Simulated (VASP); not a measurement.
# InBiO4 (P1) in VASP: relaxation of cell and atoms with PBE

Aim: the relaxation of cell and atoms of InBiO4 with PBE.

All numbers are computed with VASP 6.6.1; they aren't measurements. Logs are shortened: lines on timing, memory, paths and dates and some standing lists are left out, and cuts for length are marked.

## 1. The crystal as given

The typed cell holds 12 atoms: a = 4.931 Å, b = 5.988 Å, c = 5.452 Å, α = 90.21°, β = 90.23°, γ = 90.25°.

The cell was built by a generator and needn't be a form met in nature.

## 2. Relaxation of cell and atoms, PBE

INCAR reads:

```
SYSTEM = InBiO4
ALGO = Fast ; EDIFF = 1E-5
EDIFFG = -0.03 ; ENCUT = 520
GGA = PE ; IBRION = 2
ISIF = 3 ; ISMEAR = 0
ISYM = 0 ; KPAR = 4
LASPH = .True. ; LCHARG = .False.
LREAL = Auto ; LWAVE = .False.
NELM = 80 ; NSW = 110
PREC = Normal ; SIGMA = 0.15
```

KPOINTS reads:

```
k-points
0
Gamma
  5 4 4
  0 0 0
```

POSCAR reads:

```
InBiO4
1.0
    4.9309036300     -0.0109748000      0.0626640300
   -0.0131005200      5.9878671100     -0.0112036500
   -0.0911855600     -0.0099121100      5.4508539400
In Bi O
2 2 8
Direct
    0.4889975800      0.6735967700      0.2362534600
    0.4937220000      0.3266556000      0.7561474200
    0.9918084600      0.8236038900      0.7567871300
    0.0033400400      0.1775235900      0.2533613800
    0.2587682400      0.6061205700      0.9292578900
    0.7333431400      0.5886726800      0.5773676900
    0.2206223500      0.8988540100      0.4277131700
    0.7698266200      0.9007651000      0.0610888300
    0.7174079700      0.4026781500      0.0775484600
    0.2616599300      0.4146740700      0.4229362600
    0.7606471900      0.0989423900      0.5754368800
    0.2178440100      0.1057983000      0.9417388200
```

Potentials or basis: VASP PAW PBE potentials, release 64 (In_d, Bi_d, O).

Launch:

```bash
$ cat potpaw_PBE.64/In_d/POTCAR potpaw_PBE.64/Bi_d/POTCAR potpaw_PBE.64/O/POTCAR > POTCAR
$ mpirun -np 4 vasp_std > vasp.out
```

OUTCAR:

```text
SYSTEM = InBiO4
   EDIFF = 1E-5
   EDIFFG = -0.03
   ENCUT = 520
   GGA = PE
   IBRION = 2
   ISIF = 3
   ISMEAR = 0
   ISYM = 0
   LASPH = .True.
   LREAL = Auto
   NELM = 80
   NSW = 110
   PREC = Normal

 ion  position               nearest neighbor table
   1  0.489  0.674  0.236-   5 2.06   9 2.16   7 2.16   8 2.16  10 2.17   6 2.27   2 3.34   2 3.52
                             3 3.69   3 3.72   4 3.81   3 3.86   4 3.86   3 3.86   4 3.92   4 3.93
   2  0.494  0.327  0.756-   9 2.11  11 2.14  12 2.15   6 2.19  10 2.21   5 2.25   1 3.34   1 3.52
                             4 3.75   4 3.75   4 3.80   4 3.83   3 3.85   3 3.88   3 3.89   3 3.90
   3  0.992  0.824  0.757-   8 2.04   5 2.08   6 2.13   7 2.17  11 2.24  12 2.25   4 3.43   4 3.47
                             1 3.69   1 3.72   2 3.85   1 3.86   1 3.86   2 3.88   2 3.89   2 3.90
   4  0.003  0.178  0.253-  12 2.05  10 2.11   9 2.18  11 2.18   7 2.20   8 2.27   3 3.43   3 3.47
                             2 3.75   2 3.75   2 3.80   1 3.81   2 3.83   1 3.86   1 3.92   1 3.93
   5  0.259  0.606  0.929-   1 2.06   3 2.08   2 2.25
   6  0.733  0.589  0.577-   3 2.13   2 2.19   1 2.27
   7  0.221  0.899  0.428-   1 2.16   3 2.17   4 2.20
   8  0.770  0.901  0.061-   3 2.04   1 2.16   4 2.27
   9  0.717  0.403  0.078-   2 2.11   1 2.16   4 2.18
  10  0.262  0.415  0.423-   4 2.11   1 2.17   2 2.21
  11  0.761  0.099  0.575-   2 2.14   4 2.18   3 2.24
  12  0.218  0.106  0.942-   4 2.05   2 2.15   3 2.25

IMPORTANT INFORMATION: All symmetrisations will be switched off!
NOSYMM: (Re-)initialisation of all symmetry stuff for point group C_1.

----------------------------------------------------------------------------------------

                                     Primitive cell

  volume of cell :     160.9726

  direct lattice vectors                    reciprocal lattice vectors
     4.930903630 -0.010974800  0.062664030     0.202760470  0.000449956  0.003392732
    -0.013100520  5.987867110 -0.011203650     0.000367770  0.167005759  0.000309844
    -0.091185560 -0.009912110  5.450853940    -0.002330216  0.000338090  0.183419127

  length of vectors
     4.931314007  5.987891922  5.451625604     0.202789352  0.167006451  0.183434240

  position of ions in fractional coordinates (direct lattice)
     0.488997580  0.673596770  0.236253460
     0.493722000  0.326655600  0.756147420
     0.991808460  0.823603890  0.756787130
     0.003340040  0.177523590  0.253361380
     0.258768240  0.606120570  0.929257890
     0.733343140  0.588672680  0.577367690
     0.220622350  0.898854010  0.427713170
     0.769826620  0.900765100  0.061088830
     0.717407970  0.402678150  0.077548460
     0.261659930  0.414674070  0.422936260
     0.760647190  0.098942390  0.575436880
     0.217844010  0.105798300  0.941738820

  ion indices of the primitive-cell ions
   primitive index   ion index
                 1           1
                 2           2
                 3           3
                 4           4
                 5           5
                 6           6
                 7           7
                 8           8
                 9           9
                10          10
                11          11
                12          12

----------------------------------------------------------------------------------------

 KPOINTS: k-points

Automatic generation of k-mesh.
 Grid dimensions read from file:
 generate k-points for:    5    4    4

 Generating k-lattice:

  Cartesian coordinates                     Fractional coordinates (reciprocal lattice)
     0.040552094  0.000089991  0.000678546     0.200000000  0.000000000 -0.000000000
     0.000091943  0.041751440  0.000077461    -0.000000000  0.250000000  0.000000000
    -0.000582554  0.000084522  0.045854782     0.000000000  0.000000000  0.250000000

  Length of vectors
     0.040557870  0.041751613  0.045858560

  Shift w.r.t. Gamma in fractional coordinates (k-lattice)
     0.000000000  0.000000000  0.000000000

 Subroutine IBZKPT returns following result:
 ===========================================

 Found     42 irreducible k-points:

 Following reciprocal coordinates:
            Coordinates               Weight
  0.000000  0.000000  0.000000      1.000000
  0.200000  0.000000  0.000000      2.000000
  0.400000  0.000000  0.000000      2.000000
  0.000000  0.250000 -0.000000      2.000000
  0.200000  0.250000  0.000000      2.000000
  0.400000  0.250000 -0.000000      2.000000
[... 16 lines left out ...]
  0.200000  0.500000  0.250000      2.000000
  0.400000  0.500000  0.250000      2.000000
 [... further k-points ...]
   k-points           NKPTS =     42   k-points in BZ     NKDIM =     42   number of bands    NBANDS=     62
   number of dos      NEDOS =    301   number of ions     NIONS =     12
   total plane-waves  NPLWV =  30240
   dimension x,y,z NGX =    28 NGY =   36 NGZ =   30
   dimension x,y,z NGXF=    56 NGYF=   72 NGZF=   60
   ions per type =               2   2   8
   NGX,Y,Z   is equivalent  to a cutoff of   9.44,  9.99,  9.15 a.u.
   NGXF,Y,Z  is equivalent  to a cutoff of  18.88, 19.99, 18.30 a.u.
 SYSTEM =  InBiO4
   PREC   = normal    normal or accurate (medium, high low for compatibility)
   ISTART =      0    job   : 0-new  1-cont  2-samecut
   ICHARG =      2    charge: 1-file 2-atom 10-const
   ISPIN  =      1    spin polarized calculation?
   LNONCOLLINEAR =      F non collinear calculations
   LSORBIT =      F    spin-orbit coupling
   LASPH  =      T    aspherical Exc in radial PAW
   ENCUT  =  520.0 eV  38.22 Ry    6.18 a.u.   9.17 11.13 10.14*2*pi/ulx,y,z
   NELM   =     80;   NELMIN=  2; NELMDL= -5     # of ELM steps
   EDIFF  = 0.1E-04   stopping-criterion for ELM
   LREAL  =      T    real-space projection
   EDIFFG = -.3E-01   stopping-criterion for IOM
   NSW    =    110    number of steps for IOM
   IBRION =      2    ionic relax: 0-MD 1-quasi-New 2-CG
   NFREE  =      1    steps in history (QN), initial steepest desc. (CG)
   ISIF   =      3    stress and relaxation
   ISYM   =      0    0-nonsym 1-usesym 2-fastsym
   POTIM  = 0.5000    time-step for ionic-motion
   TEBEG  =    0.0;   TEEND  =   0.0 temperature during run
   PSTRESS=    0.0 pullay stress
   NELECT =     104.0000    total number of electrons
   NUPDOWN=      -1.0000    fix difference up-down
   EMIN   =  10.00;   EMAX   =-10.00  energy-range for DOS
   EFERMI =   0.00;   METHOD = LEGACY
   ISMEAR =     0;   SIGMA  =   0.15  broadening in eV -4-tet -1-fermi 0-gaus
   EFERMI_NEDOS =   21; number of points for ismear=-14 and -15
   IALGO  =     68    algorithm
   IMIX   =      4    mixing-type and parameters
     AMIX     =   0.40;   BMIX     =  1.00
     AMIX_MAG =   1.60;   BMIX_MAG =  1.00
  volume/ion in A,a.u.               =      13.41        90.52
  Fermi-wavevector in a.u.,A,eV,Ry     =   1.415257  2.674448 27.251820  2.002952
  Thomas-Fermi vector in A             =   2.536714
   LORBIT       =      0    0 simple, 1 ext, 2 COOP (PROOUT), +10 PAW based schemes
   GGA     = PE    functional components
   LHFCALC =     F    Hartree Fock is set to
   AEXX    =    0.0000 exact exchange contribution
   IVDW    =     0    specifies the selected vdW correction
   LEPSILON=     F    determine dielectric tensor
   LRPA    =     F    only Hartree local field effects (RPA)
 conjugate gradient relaxation of ions
 non-spin polarized calculation
 RMM-DIIS sequential band-by-band and
 Gauss-broadening in eV      SIGMA  =   0.15
  energy-cutoff  :      520.00
  volume of cell :      160.97
 maximum number of plane-waves:      4356
   NGX = 19   NGY = 23   NGZ = 21

--------------------------------------- Ionic step        1  -------------------------------------------

 number of electron     103.9999997 magnetization

 Free energy of the ion-electron system (eV)
  ---------------------------------------------------
  ext. energy  EPLUGINS =         0.00000000
  ---------------------------------------------------
  free energy    TOTEN  =       -65.49513531 eV

  energy without entropy =      -65.48875890  energy(sigma->0) =      -65.49194711

------------------------ aborting loop because EDIFF is reached ----------------------------------------

  FORCE on cell =-STRESS in cart. coord.  units (eV):
  Direction    XX          YY          ZZ          XY          YZ          ZX
  --------------------------------------------------------------------------------------
  -------------------------------------------------------------------------------------
  Total        4.9072693      1.0734090      4.9766042      0.4452867      1.7605989     -3.7019173
  in kB       48.8425735     10.6837544     49.5326717      4.4319856     17.5234280    -36.8455775
  external PRESSURE =      36.3529999 kB  Pullay stress =       0.0000000 kB
[... 119 lines left out ...]
  FREE ENERGIE OF THE ION-ELECTRON SYSTEM (eV)
  ---------------------------------------------------
  free  energy   TOTEN  =       -65.8339611587 eV

  energy  without entropy=      -65.8273491203  energy(sigma->0) =      -65.83065514

[... ionic steps 4 to 13 ...]

--------------------------------------- Ionic step       14  -------------------------------------------

 number of electron     103.9999843 magnetization

------------------------ aborting loop because EDIFF is reached ----------------------------------------

  FORCE on cell =-STRESS in cart. coord.  units (eV):
  Direction    XX          YY          ZZ          XY          YZ          ZX
  --------------------------------------------------------------------------------------
  -------------------------------------------------------------------------------------
  Total       -0.0543304     -0.0275954     -0.0470054     -0.0131803     -0.0247680     -0.0088188
  in kB       -0.5309023     -0.2696551     -0.4593245     -0.1287942     -0.2420268     -0.0861750
  external PRESSURE =      -0.4199606 kB  Pullay stress =       0.0000000 kB
[... 77 lines left out ...]
  energy  without entropy=      -65.9202756632  energy(sigma->0) =      -65.92349538

--------------------------------------- Ionic step       16  -------------------------------------------

 number of electron     103.9999840 magnetization

 Free energy of the ion-electron system (eV)
  ---------------------------------------------------
  ext. energy  EPLUGINS =         0.00000000
  ---------------------------------------------------
  free energy    TOTEN  =       -65.92705539 eV

  energy without entropy =      -65.92061807  energy(sigma->0) =      -65.92383673

 E-fermi :   4.6463     XC(G=0): -10.6955

 val. band max:        4.4714726016   @ k =   0.0000   0.0000   0.0000
 cond. band min:       5.0474123660   @ k =   0.2000   0.0000   0.0000
 fundamental gap:      0.5759397644
 Fermi energy:         4.6462519149

 k-point     1 :       0.0000    0.0000    0.0000
  band No.  band energies     occupation
      1     -17.6572      2.00000
      2     -17.6154      2.00000
      3     -17.5569      2.00000
      4     -17.4225      2.00000
      5     -17.2863      2.00000
      6     -17.2256      2.00000
[... 1549 lines left out ...]
     61      12.7443      0.00000
     62      13.0937      0.00000

 [... further k-points ...]
[... 5 lines left out ...]
  --------------------------------------------------------------------------------------
  -------------------------------------------------------------------------------------
  Total       -0.0122336      0.0126831      0.0061465     -0.0038026     -0.0415461     -0.0083008
  in kB       -0.1195594      0.1239519      0.0600699     -0.0371629     -0.4060304     -0.0811236
  external PRESSURE =       0.0214875 kB  Pullay stress =       0.0000000 kB
[... 27 lines left out ...]
  FREE ENERGIE OF THE ION-ELECTRON SYSTEM (eV)
  ---------------------------------------------------
  free  energy   TOTEN  =       -65.9270553858 eV

  energy  without entropy=      -65.9206180682  energy(sigma->0) =      -65.92383673

 reached required accuracy - stopping structural energy minimisation
```

It took 8.8 min on 4 MPI ranks of Intel Xeon Platinum 8259CL at 2.50GHz (Skylake/Cascade Lake), shared host; peak memory 0.36 GiB.

What came out:

| Property | Result |
| --- | --- |
| Free energy | -65.9271 eV |
| Relaxed volume | 13.66 Å³/atom |
| Relaxed cell | a = 5.010 Å, b = 5.974 Å, c = 5.479 Å, α = 89.98°, β = 91.67°, γ = 90.04° |
| Space group after relaxing (to 0.05 Å) | P2/c (No. 13) |
| Energy gained by relaxing | 36.0 meV/atom |
| Ionic steps | 16 |
| Pressure after relaxing | 0.0 GPa |
| Largest force after relaxing | 0.026 eV/Å |
| Band gap on the k mesh | none (metal or under the smearing width) |

Forces in eV/Å, atoms in the order of the input:
```
In  -0.002 -0.012 -0.010
In   0.006  0.002  0.008
Bi  -0.011 -0.002  0.007
Bi  -0.004  0.026 -0.003
O   -0.003  0.010  0.001
O    0.010  0.015  0.002
O   -0.004 -0.020 -0.010
O   -0.005 -0.015  0.003
O    0.009 -0.007  0.003
O   -0.004 -0.005 -0.009
O    0.000  0.017  0.014
O    0.009 -0.007 -0.007
```

Step by step:
```
step  energy change (eV)  largest force (eV/Å)  pressure (GPa)  volume (Å³)
   1              0.0000                1.8248            3.64       160.97
   2             -0.2034                1.6132           -3.38       168.11
   3             -0.3388                0.6613           -1.28       165.13
   4             -0.4033                0.3553            0.18       163.40
   5             -0.4058                0.3753            0.59       162.99
   6             -0.4219                0.1864            0.07       163.65
   7             -0.4219                0.1866            0.09       163.65
   8             -0.4265                0.1226           -0.17       163.95
   9             -0.4269                0.1202           -0.22       164.06
  10             -0.4296                0.0739            0.03       163.78
  11             -0.4297                0.0945            0.08       163.75
  12             -0.4309                0.0366            0.07       163.78
  13             -0.4311                0.0568            0.07       163.79
  14             -0.4316                0.0429           -0.04       163.96
  15             -0.4316                0.0497           -0.07       163.99
  16             -0.4319                0.0260            0.00       163.94
```

Final structure:
```yaml
crystal:
  lattice:
    - [5.00989, -0.00179, 0.00144]
    - [-0.00236, 5.97447, 0.00087]
    - [-0.16099, 0.00074, 5.47710]
  atoms:
    - { symbol: In, position: [0.49345, 0.67401, 0.25192] }
    - { symbol: In, position: [0.49334, 0.32867, 0.75114] }
    - { symbol: Bi, position: [0.99355, 0.82669, 0.75138] }
    - { symbol: Bi, position: [0.99289, 0.17599, 0.25134] }
    - { symbol: O, position: [0.26037, 0.60412, 0.92082] }
    - { symbol: O, position: [0.72760, 0.60275, 0.58162] }
    - { symbol: O, position: [0.22297, 0.90363, 0.43239] }
    - { symbol: O, position: [0.76388, 0.90300, 0.07027] }
    - { symbol: O, position: [0.72662, 0.39935, 0.08182] }
    - { symbol: O, position: [0.25880, 0.39976, 0.42140] }
    - { symbol: O, position: [0.76297, 0.09884, 0.56976] }
    - { symbol: O, position: [0.22153, 0.10107, 0.93177] }
```

Caveat: spin-orbit coupling is left out, which moves the levels of the heavy elements.
